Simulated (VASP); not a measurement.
These are SCAN meta-GGA, VASP's PBE PAW potentials (set 64) (plane waves; VASP) values and carry that method's errors.

The input files of a VASP run:

### POSCAR
```
Mg3Sb2
1
    2.2879578769    -3.9628594488    -0.0000000000
    2.2879578769     3.9628594488     0.0000000000
    0.0000000000    -0.0000000000     7.1396533510
Mg Sb
3 2
Direct
  1.0000000000   0.0000000000   0.0000000000
  0.3333330000   0.6666670000   0.6338675359
  0.6666670000   0.3333330000   0.3661324641
  0.3333330000   0.6666670000   0.2244621898
  0.6666670000   0.3333330000   0.7755378102
```

**INCAR**
```
ALGO  =  Normal
EDIFF  =  1E-6
EDIFFG  =  -0.02
ENCUT  =  520
IBRION  =  2
ISIF  =  3
ISMEAR  =  0
LASPH  =  .TRUE.
LCHARG  =  .FALSE.
LMAXMIX  =  4
LMIXTAU  =  .TRUE.
LREAL  =  .FALSE.
LWAVE  =  .FALSE.
METAGGA  =  SCAN
NELM  =  100
NSW  =  60
PREC  =  Accurate
SIGMA  =  0.05
SYSTEM  =  Mg3Sb2
```

File KPOINTS:
```
Automatic mesh
0
Gamma
5 5 3
0 0 0
```

POTCAR, in this order: Mg Sb (PBE.64 set). Program: vasp_std.

What VASP printed:

### OSZICAR
```
       N       E                     dE             d eps       ncg     rms          rms(c)
DAV:   1    -0.289270871501E+02   -0.28927E+02   -0.54323E+03   288   0.105E+03
DAV:   2    -0.891081736431E+02   -0.60181E+02   -0.56350E+02   352   0.143E+02
DAV:   3    -0.933493519200E+02   -0.42412E+01   -0.39490E+01   380   0.390E+01
DAV:   4    -0.934310871143E+02   -0.81735E-01   -0.81670E-01   332   0.594E+00
DAV:   5    -0.934323418736E+02   -0.12548E-02   -0.12546E-02   364   0.909E-01    0.351E+00
DAV:   6    -0.918371167519E+02    0.15952E+01   -0.14813E+00   312   0.777E+00    0.225E+00
DAV:   7    -0.912271634377E+02    0.60995E+00   -0.39375E-01   312   0.588E+00    0.116E+00
DAV:   8    -0.913779016364E+02   -0.15074E+00   -0.48750E-01   316   0.640E+00    0.530E-01
DAV:   9    -0.913950132707E+02   -0.17112E-01   -0.14489E-01   296   0.579E+00    0.375E-01
DAV:  10    -0.914098289969E+02   -0.14816E-01   -0.85695E-02   296   0.377E+00    0.560E-02
DAV:  11    -0.914199737825E+02   -0.10145E-01   -0.17163E-01   288   0.676E+00    0.874E-02
DAV:  12    -0.914234215687E+02   -0.34478E-02   -0.14136E-02   312   0.162E+00    0.686E-02
DAV:  13    -0.914234279107E+02   -0.63420E-05   -0.14244E-04   360   0.100E-01    0.683E-02
DAV:  14    -0.914234498661E+02   -0.21955E-04   -0.14541E-05   324   0.450E-02    0.615E-02
DAV:  15    -0.914234243882E+02    0.25478E-04   -0.23738E-03   304   0.636E-01    0.375E-02
DAV:  16    -0.914235325180E+02   -0.10813E-03   -0.47165E-04   296   0.236E-01    0.633E-02
DAV:  17    -0.914235038528E+02    0.28665E-04   -0.37991E-04   316   0.242E-01    0.573E-02
DAV:  18    -0.914234604755E+02    0.43377E-04   -0.19529E-04   296   0.188E-01    0.326E-02
DAV:  19    -0.914234596834E+02    0.79214E-06   -0.22879E-05   324   0.572E-02    0.216E-02
DAV:  20    -0.914234767981E+02   -0.17115E-04   -0.25921E-05   296   0.793E-02    0.157E-02
DAV:  21    -0.914234689569E+02    0.78412E-05   -0.28386E-05   296   0.751E-02    0.934E-03
DAV:  22    -0.914234674142E+02    0.15427E-05   -0.90395E-06   324   0.433E-02    0.513E-03
DAV:  23    -0.914234689300E+02   -0.15159E-05   -0.50933E-06   296   0.343E-02    0.228E-03
DAV:  24    -0.914234677707E+02    0.11594E-05   -0.30711E-06   296   0.286E-02    0.155E-03
DAV:  25    -0.914234681962E+02   -0.42553E-06   -0.13737E-06   240   0.198E-02
   1 F= -.91423468E+02 E0= -.91423468E+02  d E =-.914235E+02
       N       E                     dE             d eps       ncg     rms          rms(c)
DAV:   1    -0.914275421104E+02   -0.40743E-02   -0.62862E-02   316   0.154E+00    0.108E-01
DAV:   2    -0.914270566811E+02    0.48543E-03   -0.28751E-03   316   0.614E-01    0.640E-02
DAV:   3    -0.914270729976E+02   -0.16316E-04   -0.28414E-03   308   0.741E-01    0.123E-02
DAV:   4    -0.914269291390E+02    0.14386E-03   -0.86657E-04   292   0.396E-01    0.103E-02
DAV:   5    -0.914269618083E+02   -0.32669E-04   -0.38843E-04   288   0.255E-01    0.692E-03
DAV:   6    -0.914269177866E+02    0.44022E-04   -0.28801E-04   288   0.204E-01    0.310E-03
DAV:   7    -0.914269270623E+02   -0.92757E-05   -0.15308E-04   288   0.160E-01    0.230E-03
DAV:   8    -0.914269150370E+02    0.12025E-04   -0.23648E-05   304   0.635E-02    0.116E-03
DAV:   9    -0.914269147237E+02    0.31327E-06   -0.15317E-06   236   0.203E-02
   2 F= -.91426915E+02 E0= -.91426915E+02  d E =-.344653E-02
       N       E                     dE             d eps       ncg     rms          rms(c)
DAV:   1    -0.914293351892E+02   -0.24202E-02   -0.93550E-02   316   0.187E+00    0.132E-01
DAV:   2    -0.914286064658E+02    0.72872E-03   -0.43196E-03   316   0.750E-01    0.781E-02
DAV:   3    -0.914286256373E+02   -0.19172E-04   -0.42160E-03   308   0.906E-01    0.150E-02
DAV:   4    -0.914284089923E+02    0.21665E-03   -0.12419E-03   292   0.486E-01    0.125E-02
DAV:   5    -0.914284581268E+02   -0.49135E-04   -0.52584E-04   296   0.316E-01    0.835E-03
DAV:   6    -0.914283899764E+02    0.68150E-04   -0.35342E-04   288   0.254E-01    0.365E-03
DAV:   7    -0.914283949482E+02   -0.49717E-05   -0.11034E-04   288   0.166E-01    0.217E-03
DAV:   8    -0.914283855406E+02    0.94076E-05   -0.23759E-05   296   0.796E-02    0.131E-03
DAV:   9    -0.914283874358E+02   -0.18952E-05   -0.50259E-06   304   0.377E-02    0.598E-04
DAV:  10    -0.914283854783E+02    0.19575E-05   -0.10508E-05   288   0.558E-02    0.221E-04
DAV:  11    -0.914283848115E+02    0.66685E-06   -0.29652E-06   288   0.280E-02
   3 F= -.91428385E+02 E0= -.91428385E+02  d E =-.491662E-02
       N       E                     dE             d eps       ncg     rms          rms(c)
DAV:   1    -0.914288466319E+02   -0.46115E-03   -0.19052E-02   296   0.991E-01    0.241E-02
DAV:   2    -0.914289715886E+02   -0.12496E-03   -0.10550E-03   316   0.297E-01    0.110E-02
DAV:   3    -0.914289860640E+02   -0.14475E-04   -0.13425E-04   320   0.146E-01    0.524E-03
DAV:   4    -0.914289969863E+02   -0.10922E-04   -0.81918E-05   292   0.979E-02    0.333E-03
DAV:   5    -0.914290009361E+02   -0.39498E-05   -0.86778E-05   292   0.110E-01    0.223E-03
DAV:   6    -0.914289938734E+02    0.70627E-05   -0.52704E-05   288   0.885E-02    0.721E-04
DAV:   7    -0.914289933175E+02    0.55596E-06   -0.67463E-06   304   0.345E-02
   4 F= -.91428993E+02 E0= -.91428993E+02  d E =-.608506E-03
       N       E                     dE             d eps       ncg     rms          rms(c)
DAV:   1    -0.914290402055E+02   -0.46332E-04   -0.20856E-02   296   0.104E+00    0.254E-02
DAV:   2    -0.914291781557E+02   -0.13795E-03   -0.11660E-03   308   0.315E-01    0.115E-02
DAV:   3    -0.914291945334E+02   -0.16378E-04   -0.14249E-04   324   0.149E-01    0.553E-03
DAV:   4    -0.914292057942E+02   -0.11261E-04   -0.79903E-05   292   0.982E-02    0.352E-03
DAV:   5    -0.914292078859E+02   -0.20917E-05   -0.68540E-05   288   0.102E-01    0.223E-03
DAV:   6    -0.914292022112E+02    0.56747E-05   -0.31014E-05   288   0.677E-02    0.671E-04
DAV:   7    -0.914292022266E+02   -0.15379E-07   -0.26802E-06   308   0.192E-02
   5 F= -.91429202E+02 E0= -.91429202E+02  d E =-.817415E-03
```

**OUTCAR**
```
------------------------ aborting loop because EDIFF is reached ----------------------------------------
  FORCE on cell =-STRESS in cart. coord.  units (eV):
  Direction    XX          YY          ZZ          XY          YZ          ZX
  --------------------------------------------------------------------------------------
  Total        0.0226775      0.0226775      0.0162964      0.0000000      0.0000000      0.0000000
  in kB        0.2794620      0.2794620      0.2008256      0.0000000      0.0000000      0.0000000
  external PRESSURE =       0.2532499 kB  Pullay stress =       0.0000000 kB
  volume of cell :      130.01
      direct lattice vectors                 reciprocal lattice vectors
     2.280484455 -3.949915102  0.000000000     0.219251659 -0.126584999  0.000000000
     2.280484455  3.949915102 -0.000000000     0.219251659  0.126584999  0.000000000
    -0.000000000 -0.000000000  7.216694977    -0.000000000  0.000000000  0.138567586
 POSITION                                       TOTAL-FORCE (eV/Angst)
 -----------------------------------------------------------------------------------
      0.00000     -0.00000      0.00000        -0.000000     -0.000000      0.000000
      2.28048      1.31664      4.57152         0.000000     -0.000000     -0.003732
      2.28048     -1.31664      2.64517        -0.000000     -0.000000      0.003732
      2.28048      1.31664      1.64172         0.000000      0.000000     -0.002997
      2.28048     -1.31664      5.57497        -0.000000     -0.000000      0.002997
 -----------------------------------------------------------------------------------
    total drift:                                0.000000      0.000000      0.000000
  FREE ENERGIE OF THE ION-ELECTRON SYSTEM (eV)
  ---------------------------------------------------
  free  energy   TOTEN  =       -91.4292022266 eV

  energy  without entropy=      -91.4292022265  energy(sigma->0) =      -91.42920223

 reached required accuracy - stopping structural energy minimisation
```
(Selected blocks of OUTCAR.)

CONTCAR:
```
Mg3Sb2
   1.00000000000000
     2.2804844554582990   -3.9499151015806317    0.0000000000000000
     2.2804844554582990    3.9499151015806317   -0.0000000000000000
    -0.0000000000000000   -0.0000000000000000    7.2166949770947095
  Mg              Sb
     3     2
Direct
     0.0000000000000000    0.0000000000000000    0.0000000000000000
     0.3333330000000032    0.6666669999999968    0.6334649380700897
     0.6666669999999968    0.3333330000000032    0.3665350619299102
     0.3333330000000032    0.6666669999999968    0.2274893332643829
     0.6666669999999968    0.3333330000000032    0.7725106667356171
```

### OUTCAR
```
 val. band max:        4.4625907611   @ k =   0.0000   0.0000   0.0000

 cond. band min:       4.8725372253   @ k =   0.0000   0.4000   0.3333


 Fermi energy:         4.6621267172

 k-point     1 :       0.0000    0.0000    0.0000
  band No.  band energies     occupation
      1      -6.3253      2.00000
      2      -5.0072      2.00000
      3      -0.6618      2.00000
      4       3.2478      2.00000
      5       3.2478      2.00000
      6       4.0023      2.00000
      7       4.0024      2.00000
      8       4.4626      2.00000
      9       6.0148      0.00000
     10       6.0637      0.00000
     11       7.7412      0.00000
     12       7.7412      0.00000

 k-point     2 :       0.2000    0.0000    0.0000
  band No.  band energies     occupation
      1      -6.0410      2.00000
      2      -4.8493      2.00000
      3      -0.3062      2.00000
      4       1.4869      2.00000
      5       2.3970      2.00000
      6       2.6551      2.00000
      7       3.8864      2.00000
      8       4.0251      2.00000
      9       6.1895      0.00000
     10       7.1336      0.00000
     11       7.6870      0.00000
     12       8.0524      0.00000

 k-point     3 :       0.4000    0.0000    0.0000
  band No.  band energies     occupation
      1      -5.3635      2.00000
      2      -4.6733      2.00000
      3      -0.1870      2.00000
      4       0.6985      2.00000
      5       0.7829      2.00000
      6       2.0749      2.00000
      7       2.6547      2.00000
      8       3.5247      2.00000
      9       5.2308      0.00000
     10       6.7877      0.00000
     11       6.9625      0.00000
     12       7.5642      0.00000

 k-point     4 :       0.2000    0.2000    0.0000
  band No.  band energies     occupation
      1      -5.5453      2.00000
      2      -4.6718      2.00000
      3       0.3220      2.00000
      4       0.6638      2.00000
      5       0.7285      2.00000
      6       1.9968      2.00000
...
```

Unless said otherwise, spin-orbit coupling is left out, though it shifts the bands of the heavy elements here.

The compound is Mg3Sb2 in the a-la2o3 structure. This run relaxes it. Symmetry was kept, so distortions that lower it aren't found. The start is the result of an earlier pass.
